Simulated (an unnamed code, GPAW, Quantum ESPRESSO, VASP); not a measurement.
## PbO2 (P1, 6 atoms in the cell) computed with different codes at matched settings

Self-consistent single point, at a second geometry (atoms moved at random). First geometry:

```xyz
6
Lattice="4.9600 0.0000 0.0000 0.0000 4.9600 0.0000 0.0000 0.0000 3.3900" Properties=species:S:1:pos:R:3 pbc="T T T"
Pb     0.0000     0.0000     0.0000
Pb     2.4800     2.4800     1.6950
O      1.5227     1.5227     0.0000
O      4.0027     0.9573     1.6950
O      0.9573     4.0027     1.6950
O      3.4373     3.4373     0.0000
```

Second geometry:
```
CELL_PARAMETERS angstrom
      4.96000     0.00000     0.00000
      0.00000     4.96000     0.00000
      0.00000     0.00000     3.39000
ATOMIC_POSITIONS crystal
  Pb 0.99867 0.00226 0.00220
  Pb 0.50122 0.49914 0.49255
  O  0.30524 0.30346 0.01546
  O  0.82163 0.20045 0.47903
  O  0.18590 0.79958 0.51472
  O  0.68734 0.69511 0.99604
```

Shared settings, as the unnamed code writes them: kpoints.mp_grid.grid = 5 5 7; scf.occupations.method = gaussian; scf.occupations.width = 0.1 eV. Potentials and cutoffs stand in the table.

```json
[
 {"code": "GPAW", "model": "PBE, GPAW PAW datasets PBE (gpaw-data 1.0.1)", "ΔF from the first geometry (meV/atom)": "13.9", "pressure (GPa)": "–", "largest force (eV/Å)": "1.059", "cutoff": "950 eV"},
 {"code": "Quantum ESPRESSO", "model": "PBE, GBRV 1.5 ultrasoft (PBE) pseudopotentials", "ΔF from the first geometry (meV/atom)": "13.9", "pressure (GPa)": "8.64", "largest force (eV/Å)": "1.065", "cutoff": "40 Ry"},
 {"code": "VASP", "model": "PBE, VASP's PBE PAW potentials (set 64)", "ΔF from the first geometry (meV/atom)": "14.0", "pressure (GPa)": "4.44", "largest force (eV/Å)": "1.085", "cutoff": "400 eV"},
 {"code": "unnamed code", "model": "PBE, default PAW files", "ΔF from the first geometry (meV/atom)": "14.1", "pressure (GPa)": "8.59", "largest force (eV/Å)": "1.081", "cutoff": "default"}
]
```

Size of the force on each atom (eV/Å): Sizes of forces hide their directions.

```csv
code,Pb1,Pb2,O3,O4,O5,O6
GPAW,0.742,0.666,0.751,1.059,0.293,0.213
Quantum ESPRESSO,0.741,0.671,0.749,1.065,0.293,0.227
VASP,0.757,0.691,0.751,1.085,0.296,0.243
unnamed code,0.753,0.682,0.755,1.081,0.297,0.232
```

A dash marks a value that a program does not give, or that is left out as unsure.

No clean gap comes from GPAW, Quantum ESPRESSO and VASP: levels at the Fermi energy touch, overlap or are partly filled at this smearing.

On the unnamed code's run: spin-orbit coupling is off.

The spread over the programs that give each value: ΔF from the first geometry within 0.2 meV/atom; pressure within 4.20 GPa; largest force within 0.026 eV/Å.

The unnamed code's pressure is given at a fixed set of plane waves, as the other plane-wave codes print theirs; with its correction for the finite basis it is 9.17 GPa (the shift of 0.58 GPa shows how far the cutoff is from converged). The pressure of GPAW is left out: its cutoff lies under the one at which its stress was checked. In the pressure, VASP (by 4.15) lies more than 1 GPa from the median of the plane-wave programs.

VASP's run is marked for a possible Pulay error in its stress at this cutoff; no cutoff test was made.

The starting cell has typed, rounded lattice constants, without a prior relaxation at this level. For this run, on top of that: atoms moved at random.

Left out of this page: CP2K (unsound by tests on forces, stress, charge or solver warnings); SIESTA (not drawn, or without a comparable value).

Keys are those of the unnamed code.
